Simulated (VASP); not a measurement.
Level of theory: PBEsol GGA, VASP's PBE PAW potentials (set 64) (plane waves; VASP).

A VASP calculation is set up with these files.

**KPOINTS**
```
Automatic mesh
0
Gamma
12 12 12
0 0 0
```

**INCAR**
```
LCHARG = .FALSE.
GGA = PS
IBRION = 2   ! conjugate gradients
ISIF = 3
SIGMA = 0.1   ! width (eV)
EDIFFG = -0.01
LWAVE = .FALSE.
LASPH = .TRUE.   ! aspherical one-centre terms
ENCUT = 520   ! plane-wave cut-off (eV)
EDIFF = 1E-6   ! SCF stop (eV)
LREAL = .FALSE.   ! projection in real space or not
ALGO = Normal
NSW = 60   ! most ionic steps
NELM = 100
LMAXMIX = 4
SYSTEM = Cr
ISMEAR = 1   ! Methfessel-Paxton
PREC = Accurate
```

POSCAR:
```
Cr
1
    2.8127166759    -0.0000000000    -0.0000000000
   -0.0000000000     2.8127166759    -0.0000000000
    0.0000000000     0.0000000000     2.8127166759
Cr
2
Direct
  0.0000000000   0.0000000000   0.0000000000
  0.5000000000   0.5000000000   0.5000000000
```

POTCAR, in this order: Cr_pv (PBE.64 set). Program: vasp_std.

The resulting files:

File OUTCAR:
```
 ion  position               nearest neighbor table
   1  0.000  0.000  0.000-   2 2.44   2 2.44   2 2.44   2 2.44   2 2.44   2 2.44   2 2.44   2 2.44
  LATTYP: Found a simple cubic cell.
 ALAT       =     2.8127166759
 Subroutine PRICEL returns following result:
  LATTYP: Found a body centered cubic cell.
 ALAT       =     2.8127166759
 Subroutine GETGRP returns: Found 48 space group operations
The static configuration has the point symmetry O_h .
The dynamic configuration has the point symmetry O_h .
 Subroutine INISYM returns: Found 48 space group operations
 Subroutine IBZKPT returns following result:
 Found     84 irreducible k-points:

 Following reciprocal coordinates:
            Coordinates               Weight
  0.000000  0.000000  0.000000      1.000000
  0.083333  0.000000  0.000000      6.000000
  0.166667  0.000000  0.000000      6.000000
  0.250000  0.000000  0.000000      6.000000
  0.333333  0.000000  0.000000      6.000000
  0.416667  0.000000  0.000000      6.000000
  0.500000  0.000000  0.000000      3.000000
  0.083333  0.083333  0.000000     12.000000
  0.166667  0.083333  0.000000     24.000000
  0.250000  0.083333  0.000000     24.000000
  0.333333  0.083333  0.000000     24.000000
  0.416667  0.083333  0.000000     24.000000
  0.500000  0.083333  0.000000     12.000000
  0.166667  0.166667  0.000000     12.000000
  0.250000  0.166667  0.000000     24.000000
  0.333333  0.166667  0.000000     24.000000
  0.416667  0.166667  0.000000     24.000000
  0.500000  0.166667  0.000000     12.000000
  0.250000  0.250000  0.000000     12.000000
  0.333333  0.250000  0.000000     24.000000
  0.416667  0.250000  0.000000     24.000000
  0.500000  0.250000  0.000000     12.000000
  0.333333  0.333333  0.000000     12.000000
  0.416667  0.333333  0.000000     24.000000
  0.500000  0.333333  0.000000     12.000000
  0.416667  0.416667  0.000000     12.000000
  0.500000  0.416667  0.000000     12.000000
  0.500000  0.500000  0.000000      3.000000
  0.083333  0.083333  0.083333      8.000000
  0.166667  0.083333  0.083333     24.000000
  0.250000  0.083333  0.083333     24.000000
  0.333333  0.083333  0.083333     24.000000
  0.416667  0.083333  0.083333     24.000000
  0.500000  0.083333  0.083333     12.000000
  0.166667  0.166667  0.083333     24.000000
  0.250000  0.166667  0.083333     48.000000
  0.333333  0.166667  0.083333     48.000000
  0.416667  0.166667  0.083333     48.000000
  0.500000  0.166667  0.083333     24.000000
  0.250000  0.250000  0.083333     24.000000
   k-points           NKPTS =     84   k-points in BZ     NKDIM =     84   number of bands    NBANDS=     16
   number of dos      NEDOS =    301   number of ions     NIONS =      2
   total plane-waves  NPLWV =  13824
   dimension x,y,z NGX =    24 NGY =   24 NGZ =   24
   dimension x,y,z NGXF=    48 NGYF=   48 NGZF=   48
   ions per type =               2
   PREC   = accura    normal or accurate (medium, high low for compatibility)
   ISTART =      0    job   : 0-new  1-cont  2-samecut
   ICHARG =      2    charge: 1-file 2-atom 10-const
   ISPIN  =      1    spin polarized calculation?
   LNONCOLLINEAR =      F non collinear calculations
   LSORBIT =      F    spin-orbit coupling
   INIWAV =      1    electr: 0-lowe 1-rand  2-diag
   ENCUT  =  520.0 eV  38.22 Ry    6.18 a.u.   5.23  5.23  5.23*2*pi/ulx,y,z
   NELM   =    100;   NELMIN=  2; NELMDL= -5     # of ELM steps
   EDIFF  = 0.1E-05   stopping-criterion for ELM
   LREAL  =      F    real-space projection
   NLSPLINE    = F    spline interpolate recip. space projectors
   LMAXMIX     =    4 max onsite mixed and CHGCAR
...
```

OSZICAR:
```
       N       E                     dE             d eps       ncg     rms          rms(c)
DAV:   1     0.228644727152E+03    0.22864E+03   -0.14292E+04  2688   0.186E+03
DAV:   2    -0.157315170171E+02   -0.24438E+03   -0.24268E+03  2816   0.502E+02
DAV:   3    -0.240482658839E+02   -0.83167E+01   -0.82208E+01  3520   0.104E+02
DAV:   4    -0.241559437025E+02   -0.10768E+00   -0.10767E+00  3200   0.121E+01
DAV:   5    -0.241584964156E+02   -0.25527E-02   -0.25527E-02  3584   0.144E+00    0.205E+01
DAV:   6    -0.205523582505E+02    0.36061E+01   -0.20042E+01  2824   0.547E+01    0.268E+00
DAV:   7    -0.205137001593E+02    0.38658E-01   -0.18732E-01  2920   0.506E+00    0.162E+00
DAV:   8    -0.204872637039E+02    0.26436E-01   -0.23329E-02  3488   0.221E+00    0.177E-01
DAV:   9    -0.204871112902E+02    0.15241E-03   -0.22294E-03  3104   0.505E-01    0.950E-02
DAV:  10    -0.204871246224E+02   -0.13332E-04   -0.11884E-04  3544   0.124E-01    0.476E-02
DAV:  11    -0.204871042407E+02    0.20382E-04   -0.14320E-04  2864   0.149E-01    0.397E-03
DAV:  12    -0.204871042836E+02   -0.42920E-07   -0.11050E-06  1752   0.129E-02
   1 F= -.20487104E+02 E0= -.20487149E+02  d E =-.204871E+02
```

### OUTCAR
```
------------------------ aborting loop because EDIFF is reached ----------------------------------------
  FORCE on cell =-STRESS in cart. coord.  units (eV):
  Direction    XX          YY          ZZ          XY          YZ          ZX
  --------------------------------------------------------------------------------------
  Total       -0.0168747     -0.0168747     -0.0168747      0.0000000      0.0000000     -0.0000000
  in kB       -1.2149764     -1.2149764     -1.2149764      0.0000000      0.0000000     -0.0000000
  external PRESSURE =      -1.2149764 kB  Pullay stress =       0.0000000 kB
  volume of cell :       22.25
      direct lattice vectors                 reciprocal lattice vectors
     2.812716676  0.000000000  0.000000000     0.355528166  0.000000000  0.000000000
     0.000000000  2.812716676  0.000000000     0.000000000  0.355528166  0.000000000
     0.000000000  0.000000000  2.812716676     0.000000000  0.000000000  0.355528166
 POSITION                                       TOTAL-FORCE (eV/Angst)
 -----------------------------------------------------------------------------------
      0.00000      0.00000      0.00000        -0.000000     -0.000000     -0.000000
      1.40636      1.40636      1.40636         0.000000      0.000000      0.000000
 -----------------------------------------------------------------------------------
    total drift:                                0.000000      0.000000     -0.000000
  FREE ENERGIE OF THE ION-ELECTRON SYSTEM (eV)
  ---------------------------------------------------
  free  energy   TOTEN  =       -20.4871042836 eV

  energy  without entropy=      -20.4872392398  energy(sigma->0) =      -20.48714927

 reached required accuracy - stopping structural energy minimisation
```
(Selected blocks of OUTCAR.)

### OUTCAR
```
 val. band max:       11.4344443597   @ k =   0.2500   0.0833   0.0833

 cond. band min:      11.4673713589   @ k =   0.1667   0.1667   0.0833


 Fermi energy:        11.4411642276

 k-point     1 :       0.0000    0.0000    0.0000
  band No.  band energies     occupation
      1     -31.8719      2.00000
      2     -31.8719      2.00000
      3     -31.8719      2.00000
      4     -31.1600      2.00000
      5     -31.1600      2.00000
      6     -31.1600      2.00000
      7       3.3495      2.00000
      8       6.7834      2.00000
      9       6.7835      2.00000
     10      10.4087      2.00000
     11      10.4087      2.00000
     12      10.4087      2.00000
     13      12.5369     -0.00000
     14      12.5369     -0.00000
     15      13.9688      0.00000
     16      13.9688      0.00000

 k-point     2 :       0.0833    0.0000    0.0000
  band No.  band energies     occupation
      1     -31.8730      2.00000
      2     -31.8590      2.00000
      3     -31.8590      2.00000
      4     -31.1861      2.00000
      5     -31.1713      2.00000
      6     -31.1713      2.00000
      7       3.5080      2.00000
      8       6.8658      2.00000
      9       6.8783      2.00000
     10      10.4012      2.00000
     11      10.4012      2.00000
     12      10.4631      2.00000
     13      12.4215     -0.00000
     14      12.5807     -0.00000
     15      13.7571      0.00000
     16      13.7571      0.00000

 k-point     3 :       0.1667    0.0000    0.0000
  band No.  band energies     occupation
      1     -31.8736      2.00000
      2     -31.8215      2.00000
      3     -31.8215      2.00000
      4     -31.2596      2.00000
      5     -31.2047      2.00000
      6     -31.2047      2.00000
      7       3.9695      2.00000
      8       7.1100      2.00000
      9       7.1354      2.00000
     10      10.3894      2.00000
     11      10.3894      2.00000
     12      10.6235      2.00000
     13      12.0865     -0.00000
...
```

The crystal is non-magnetic bcc Cr, in the two-atom cubic cell that could also hold antiferromagnetic order. It was relaxed first, which changed the volume by -7 %. The start is the result of an earlier pass. The run is not spin-polarised, so no magnetic state was tried.
